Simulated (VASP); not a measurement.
# SnCl3 (P-6m2) in VASP: notebook

The runs below take SnCl3 through single point, with PBE.

Everything below comes from runs of VASP 6.6.1. Logs are shortened: lines on timing, memory, paths and dates and some standing lists are left out, and cuts for length are marked.

**1. The cell of the first run**

The structure is hexagonal, space group P-6m2 (No. 187). Conventional cell: a = 3.345 Å, b = 3.345 Å, c = 10.495 Å, α = 90.00°, β = 90.00°, γ = 120.00°. Sn (site symmetry -6m2) has 6 Cl at 3.34 Å and 6 Sn at 3.34 Å as nearest neighbours. Cl (site symmetry -6m2) is surrounded by 12 Cl at 3.18 to 3.34 Å. Cl (site symmetry 3m) is surrounded by 9 Cl at 3.18 to 3.34 Å and 3 Sn at 3.34 Å.

The cell was built by a generator and needn't be a form met in nature.

**2. Single point, PBE (species swapped into the HgAu3 type (P-6m2, No. 187))**

INCAR reads:

```
PREC = Accurate
ENCUT = 520
EDIFF = 1E-7
ISMEAR = 0
SIGMA = 0.1
LREAL = False
LASPH = True
NELM = 60
ALGO = Normal
ISIF = 2
LWAVE = False
LCHARG = False
GGA = PE
NBANDS = 26
```

KPOINTS reads:

```
regular mesh
0
Gamma
  6 6 2
```

POSCAR reads:

```
SnCl3
1.0
    3.3445445900      0.0000000000      0.0000000000
   -1.6722723000      2.8964605800      0.0000000000
    0.0000000000      0.0000000000     10.4946458700
Sn Cl
1 3
Direct
    0.0000000000      0.0000000000      0.0000000000
    0.0000000000      0.0000000000      0.5000000000
    0.6666666700      0.3333333300      0.2591339900
    0.6666666700      0.3333333300      0.7408660100
```

Potentials or basis: VASP PAW PBE potentials, release 64 (Sn_d, Cl).

The run is started by

```console
$ cat potpaw_PBE.64/Sn_d/POTCAR potpaw_PBE.64/Cl/POTCAR > POTCAR
$ mpirun -np 1 vasp_std > vasp.out
```

OUTCAR:

```text
PREC = Accurate
   ENCUT = 520
   EDIFF = 1E-7
   ISMEAR = 0
   LREAL = False
   LASPH = True
   NELM = 60
   ISIF = 2
   GGA = PE

 ion  position               nearest neighbor table
   1  0.000  0.000  0.000-
   2  0.000  0.000  0.500-
   3  0.667  0.333  0.259-
   4  0.667  0.333  0.741-

  LATTYP: Found a hexagonal cell.
 ALAT       =     3.3445445900
 C/A-ratio  =     3.1378400220

  Lattice vectors:

 A1 = (   3.3445445900,   0.0000000000,   0.0000000000)
 A2 = (  -1.6722723000,   2.8964605800,   0.0000000000)
 A3 = (   0.0000000000,   0.0000000000,  10.4946458700)

Analysis of symmetry for initial positions (statically):
=====================================================================
 Subroutine PRICEL returns:
 Original cell was already a primitive cell.

 Routine SETGRP: Setting up the symmetry group for a
 hexagonal supercell.

 Subroutine GETGRP returns: Found 12 space group operations
 (whereof 12 operations were pure point group operations)
 out of a pool of 24 trial point group operations.

The static configuration has the point symmetry D_3h.

Analysis of symmetry for dynamics (positions and initial velocities):
=====================================================================
 Subroutine PRICEL returns:
 Original cell was already a primitive cell.

 Routine SETGRP: Setting up the symmetry group for a
 hexagonal supercell.

 Subroutine GETGRP returns: Found 12 space group operations
 (whereof 12 operations were pure point group operations)
 out of a pool of 24 trial point group operations.

The dynamic configuration has the point symmetry D_3h.

 Subroutine INISYM returns: Found 12 space group operations
 (whereof 12 operations are pure point group operations),
 and found     1 'primitive' translations

----------------------------------------------------------------------------------------

                                     Primitive cell

  volume of cell :     101.6652

  direct lattice vectors                    reciprocal lattice vectors
     3.344544590  0.000000000  0.000000000     0.298994369  0.172624480  0.000000000
    -1.672272300  2.896460580  0.000000000     0.000000000  0.345248959  0.000000000
     0.000000000  0.000000000 10.494645870     0.000000000  0.000000000  0.095286684

  length of vectors
     3.344544590  3.344544593 10.494645870     0.345248959  0.345248959  0.095286684

  position of ions in fractional coordinates (direct lattice)
     0.000000000  0.000000000  0.000000000
     0.000000000  0.000000000  0.500000000
     0.666666670  0.333333330  0.259133990
     0.666666670  0.333333330  0.740866010

  ion indices of the primitive-cell ions
   primitive index   ion index
                 1           1
                 2           2
                 3           3
                 4           4

----------------------------------------------------------------------------------------

 KPOINTS: regular mesh

Automatic generation of k-mesh.
 Grid dimensions read from file:
 generate k-points for:    6    6    2

 Generating k-lattice:

  Cartesian coordinates                     Fractional coordinates (reciprocal lattice)
     0.049832395  0.028770747  0.000000000     0.166666667 -0.000000000  0.000000000
     0.000000000  0.057541493  0.000000000     0.000000000  0.166666667  0.000000000
     0.000000000  0.000000000  0.047643342     0.000000000  0.000000000  0.500000000

  Length of vectors
     0.057541493  0.057541493  0.047643342

  Shift w.r.t. Gamma in fractional coordinates (k-lattice)
     0.000000000  0.000000000  0.000000000

 Subroutine IBZKPT returns following result:
 ===========================================

 Found     14 irreducible k-points:

 Following reciprocal coordinates:
            Coordinates               Weight
  0.000000  0.000000  0.000000      1.000000
  0.166667  0.000000  0.000000      6.000000
  0.333333  0.000000  0.000000      6.000000
  0.500000  0.000000  0.000000      3.000000
  0.166667  0.166667  0.000000      6.000000
  0.333333  0.166667  0.000000     12.000000
  0.333333  0.333333  0.000000      2.000000
  0.000000  0.000000  0.500000      1.000000
  0.166667  0.000000  0.500000      6.000000
  0.333333  0.000000  0.500000      6.000000
  0.500000  0.000000  0.500000      3.000000
  0.166667  0.166667  0.500000      6.000000
  0.333333  0.166667  0.500000     12.000000
  0.333333  0.333333  0.500000      2.000000
   k-points           NKPTS =     14   k-points in BZ     NKDIM =     14   number of bands    NBANDS=     26
   number of dos      NEDOS =    301   number of ions     NIONS =      4
   total plane-waves  NPLWV =  62720
   dimension x,y,z NGX =    28 NGY =   28 NGZ =   80
   dimension x,y,z NGXF=    56 NGYF=   56 NGZF=  160
   ions per type =               1   3
   NGX,Y,Z   is equivalent  to a cutoff of  13.92, 13.92, 12.67 a.u.
   NGXF,Y,Z  is equivalent  to a cutoff of  27.84, 27.84, 25.35 a.u.
 SYSTEM =  unknown system
   PREC   = accura    normal or accurate (medium, high low for compatibility)
   ISTART =      0    job   : 0-new  1-cont  2-samecut
   ICHARG =      2    charge: 1-file 2-atom 10-const
   ISPIN  =      1    spin polarized calculation?
   LNONCOLLINEAR =      F non collinear calculations
   LSORBIT =      F    spin-orbit coupling
   LASPH  =      T    aspherical Exc in radial PAW
   ENCUT  =  520.0 eV  38.22 Ry    6.18 a.u.   6.22  6.22 19.51*2*pi/ulx,y,z
   NELM   =     60;   NELMIN=  2; NELMDL= -5     # of ELM steps
   EDIFF  = 0.1E-06   stopping-criterion for ELM
   LREAL  =      F    real-space projection
   EDIFFG = 0.1E-05   stopping-criterion for IOM
   NSW    =      0    number of steps for IOM
   IBRION =     -1    ionic relax: 0-MD 1-quasi-New 2-CG
   NFREE  =      0    steps in history (QN), initial steepest desc. (CG)
   ISIF   =      2    stress and relaxation
   ISYM   =      2    0-nonsym 1-usesym 2-fastsym
   POTIM  = 0.5000    time-step for ionic-motion
   TEBEG  =    0.0;   TEEND  =   0.0 temperature during run
   PSTRESS=    0.0 pullay stress
   NELECT =      35.0000    total number of electrons
   NUPDOWN=      -1.0000    fix difference up-down
   EMIN   =  10.00;   EMAX   =-10.00  energy-range for DOS
   EFERMI =   0.00;   METHOD = LEGACY
   ISMEAR =     0;   SIGMA  =   0.10  broadening in eV -4-tet -1-fermi 0-gaus
   EFERMI_NEDOS =   21; number of points for ismear=-14 and -15
   IALGO  =     38    algorithm
   IMIX   =      4    mixing-type and parameters
     AMIX     =   0.40;   BMIX     =  1.00
     AMIX_MAG =   1.60;   BMIX_MAG =  1.00
  volume/ion in A,a.u.               =      25.42       171.52
  Fermi-wavevector in a.u.,A,eV,Ry     =   1.147379  2.168231 17.911763  1.316477
  Thomas-Fermi vector in A             =   2.284059
   LORBIT       =      0    0 simple, 1 ext, 2 COOP (PROOUT), +10 PAW based schemes
   GGA     = PE    functional components
   LHFCALC =     F    Hartree Fock is set to
   AEXX    =    0.0000 exact exchange contribution
   IVDW    =     0    specifies the selected vdW correction
   LEPSILON=     F    determine dielectric tensor
   LRPA    =     F    only Hartree local field effects (RPA)
 non-spin polarized calculation
 Gauss-broadening in eV      SIGMA  =   0.10
  energy-cutoff  :      520.00
  volume of cell :      101.67
 maximum number of plane-waves:      2763
 NGX is ok and might be reduce to    28
   NGX = 13   NGY = 13   NGZ = 39

 number of electron      34.9999997 magnetization

 Free energy of the ion-electron system (eV)
  ---------------------------------------------------
  ext. energy  EPLUGINS =         0.00000000
  ---------------------------------------------------
  free energy    TOTEN  =        -8.26014568 eV

  energy without entropy =       -8.22436945  energy(sigma->0) =       -8.24225757

 E-fermi :   2.3175     XC(G=0):  -9.2057

 val. band max:        2.3120048008   @ k =   0.5000   0.0000   0.5000
 cond. band min:       2.4061698629   @ k =   0.3333   0.0000   0.0000
 fundamental gap:      0.0941650621
 Fermi energy:         2.3175338958

 k-point     1 :       0.0000    0.0000    0.0000
  band No.  band energies     occupation
      1     -19.3185      2.00000
      2     -19.2901      2.00000
      3     -19.2901      2.00000
      4     -19.2066      2.00000
      5     -19.2066      2.00000
      6     -12.0039      2.00000
[... 18 lines left out ...]
     25      14.2873      0.00000
     26      14.6590      0.00000

 k-point     2 :       0.1667    0.0000    0.0000
  band No.  band energies     occupation
      1     -19.3118      2.00000
      2     -19.2794      2.00000
      3     -19.2540      2.00000
      4     -19.2241      2.00000
      5     -19.2107      2.00000
      6     -11.8053      2.00000
[... 18 lines left out ...]
     25      13.1982      0.00000
     26      13.5311      0.00000

 k-point     3 :       0.3333    0.0000    0.0000
  band No.  band energies     occupation
      1     -19.3341      2.00000
      2     -19.2588      2.00000
      3     -19.2232      2.00000
      4     -19.2188      2.00000
      5     -19.1811      2.00000
      6     -11.3344      2.00000
[... 18 lines left out ...]
     25      12.6907      0.00000
     26      13.1387      0.00000

 k-point     4 :       0.5000    0.0000    0.0000
  band No.  band energies     occupation
      1     -19.3465      2.00000
      2     -19.2759      2.00000
      3     -19.2229      2.00000
      4     -19.1943      2.00000
      5     -19.1442      2.00000
      6     -11.0202      2.00000
[... 18 lines left out ...]
     25      12.3930      0.00000
     26      12.5723      0.00000

 k-point     5 :       0.1667    0.1667    0.0000
  band No.  band energies     occupation
      1     -19.2928      2.00000
      2     -19.2780      2.00000
      3     -19.2469      2.00000
      4     -19.2201      2.00000
      5     -19.1946      2.00000
      6     -11.4667      2.00000
[... 18 lines left out ...]
     25      13.1786      0.00000
     26      13.5970      0.00000

 k-point     6 :       0.3333    0.1667    0.0000
  band No.  band energies     occupation
      1     -19.3033      2.00000
      2     -19.2670      2.00000
      3     -19.2319      2.00000
      4     -19.2177      2.00000
      5     -19.1652      2.00000
      6     -11.0349      2.00000
[... 18 lines left out ...]
     25      12.7625      0.00000
     26      13.2223      0.00000

 k-point     7 :       0.3333    0.3333    0.0000
  band No.  band energies     occupation
      1     -19.2556      2.00000
      2     -19.2539      2.00000
      3     -19.2215      2.00000
      4     -19.2212      2.00000
      5     -19.2183      2.00000
      6     -10.8403      2.00000
[... 18 lines left out ...]
     25      13.6405      0.00000
     26      13.7165      0.00000

 k-point     8 :       0.0000    0.0000    0.5000
  band No.  band energies     occupation
      1     -19.3185      2.00000
      2     -19.2901      2.00000
      3     -19.2901      2.00000
      4     -19.2066      2.00000
      5     -19.2066      2.00000
      6     -11.9791      2.00000
[... 18 lines left out ...]
     25      14.2730      0.00000
     26      14.6107      0.00000

 k-point     9 :       0.1667    0.0000    0.5000
  band No.  band energies     occupation
      1     -19.3118      2.00000
      2     -19.2794      2.00000
      3     -19.2540      2.00000
      4     -19.2241      2.00000
      5     -19.2107      2.00000
      6     -11.7835      2.00000
[... 18 lines left out ...]
     25      13.0117      0.00000
     26      13.8932      0.00000

 k-point    10 :       0.3333    0.0000    0.5000
  band No.  band energies     occupation
      1     -19.3341      2.00000
      2     -19.2588      2.00000
      3     -19.2232      2.00000
      4     -19.2188      2.00000
      5     -19.1811      2.00000
      6     -11.3195      2.00000
[... 18 lines left out ...]
     25      12.4810      0.00000
     26      13.6047      0.00000

 k-point    11 :       0.5000    0.0000    0.5000
  band No.  band energies     occupation
      1     -19.3465      2.00000
      2     -19.2760      2.00000
      3     -19.2229      2.00000
      4     -19.1943      2.00000
      5     -19.1442      2.00000
      6     -11.0088      2.00000
[... 18 lines left out ...]
     25      11.8206      0.00000
     26      13.3243      0.00000

 k-point    12 :       0.1667    0.1667    0.5000
  band No.  band energies     occupation
      1     -19.2928      2.00000
      2     -19.2780      2.00000
      3     -19.2469      2.00000
      4     -19.2201      2.00000
      5     -19.1946      2.00000
      6     -11.4500      2.00000
[... 18 lines left out ...]
     25      13.3109      0.00000
     26      13.5321      0.00000

 k-point    13 :       0.3333    0.1667    0.5000
  band No.  band energies     occupation
      1     -19.3033      2.00000
      2     -19.2670      2.00000
      3     -19.2319      2.00000
      4     -19.2177      2.00000
      5     -19.1652      2.00000
      6     -11.0232      2.00000
[... 18 lines left out ...]
     25      13.0581      0.00000
     26      13.2152      0.00000

 k-point    14 :       0.3333    0.3333    0.5000
  band No.  band energies     occupation
      1     -19.2557      2.00000
      2     -19.2539      2.00000
      3     -19.2215      2.00000
      4     -19.2212      2.00000
      5     -19.2183      2.00000
      6     -10.8334      2.00000
[... 18 lines left out ...]
     25      14.0578      0.00000
     26      14.3825      0.00000

------------------------ aborting loop because EDIFF is reached ----------------------------------------

  FORCE on cell =-STRESS in cart. coord.  units (eV):
  Direction    XX          YY          ZZ          XY          YZ          ZX
  --------------------------------------------------------------------------------------
  -------------------------------------------------------------------------------------
  Total        0.4469015      0.4469015     -6.8736829     -0.0000000      0.0000000      0.0000000
  in kB        7.0428755      7.0428755   -108.3247449     -0.0000000      0.0000000      0.0000000
  external PRESSURE =     -31.4129979 kB  Pullay stress =       0.0000000 kB

 VOLUME and BASIS-vectors are now :
 -----------------------------------------------------------------------------
  energy-cutoff  :      520.00
  volume of cell :      101.67
      direct lattice vectors                 reciprocal lattice vectors
     3.344544590  0.000000000  0.000000000     0.298994369  0.172624480  0.000000000
    -1.672272300  2.896460580  0.000000000     0.000000000  0.345248959  0.000000000
     0.000000000  0.000000000 10.494645870     0.000000000  0.000000000  0.095286684

 POSITION                                       TOTAL-FORCE (eV/Angst)
 -----------------------------------------------------------------------------------
      0.00000      0.00000      0.00000         0.000000     -0.000000      0.000000
      0.00000      0.00000      5.24732         0.000000      0.000000      0.000000
      1.67227      0.96549      2.71952        -0.000000     -0.000000     -1.191740
      1.67227      0.96549      7.77513         0.000000      0.000000      1.191740
 -----------------------------------------------------------------------------------
    total drift:                               -0.000032      0.000019      0.000000

  FREE ENERGIE OF THE ION-ELECTRON SYSTEM (eV)
  ---------------------------------------------------
  free  energy   TOTEN  =        -8.2601456837 eV

  energy  without entropy=       -8.2243694536  energy(sigma->0) =       -8.24225757
```

It took 45 s on 1 thread of Intel Xeon Platinum 8259CL at 2.50GHz (Skylake/Cascade Lake), shared host; peak memory 0.24 GiB.

What came out:

```
Free energy            : -8.2601 eV
Pressure               : -3.1 GPa
Largest force          : 1.192 eV/Å
Band gap on the k mesh : none (metal or under the smearing width)
```

Forces on the atoms (eV/Å):
```
Sn   0.000  0.000  0.000
Cl   0.000  0.000  0.000
Cl   0.000  0.000 -1.192
Cl   0.000  0.000  1.192
```

Caveat: the k mesh is coarse (spacing up to 0.36 Å⁻¹), so the values aren't converged; an odd number of electrons without spin polarisation forces a metal; a magnetic or distorted state may lie lower.

**3. Single point, PBE (species swapped into the HgAu3 type (P-6m2, No. 187))**

INCAR reads:

```
PREC = Accurate
ENCUT = 520
EDIFF = 1E-6
ISMEAR = 0
SIGMA = 0.1
LREAL = F
LASPH = T
NELM = 100
ALGO = Fast
ISIF = 2
LWAVE = F
LCHARG = F
GGA = PE
NBANDS = 26
```

KPOINTS reads:

```
regular mesh
0
Gamma
  15 15 6
```

POSCAR reads:

```
SnCl3
1.0
    3.9837215949      0.0000000000      0.0000000000
   -1.9918607974      3.4500041027      0.0000000000
    0.0000000000      0.0000000000      9.0696080316
Sn Cl
1 3
Direct
    0.0000000000      0.0000000000      0.0000000000
    0.0000000000      0.0000000000      0.5000000000
    0.6666666667      0.3333333333      0.1875776487
    0.6666666667      0.3333333333      0.8124223513
```

Potentials or basis: VASP PAW PBE potentials, release 64 (Sn_d, Cl).

The run is started by

```console
$ cat potpaw_PBE.64/Sn_d/POTCAR potpaw_PBE.64/Cl/POTCAR > POTCAR
$ mpirun -np 1 vasp_std > vasp.out
```

It took 5 min on 1 thread of Intel Xeon Platinum 8488C (Sapphire Rapids), shared host; peak memory 0.44 GiB.

Results (log left out):

```yaml
Free_energy: -10.6501 eV
Pressure: -0.1 GPa
Band_gap_on_the_k_mesh: none (metal or under the smearing width)
```

Levels at points of the mesh, in eV from the Fermi level:
```tsv
k point	band 15	band 16	band 17	band 18	band 19	band 20	band 21	band 22
(0.00, 0.00, 0.00)	-0.82	-0.30	0.12	0.12	3.22	4.35	4.35	7.89
(0.00, 0.00, 0.50)	-1.36	0.11	0.13	0.13	3.02	4.35	4.35	8.17
```

Caveat: an odd number of electrons without spin polarisation forces a metal; a magnetic or distorted state may lie lower.
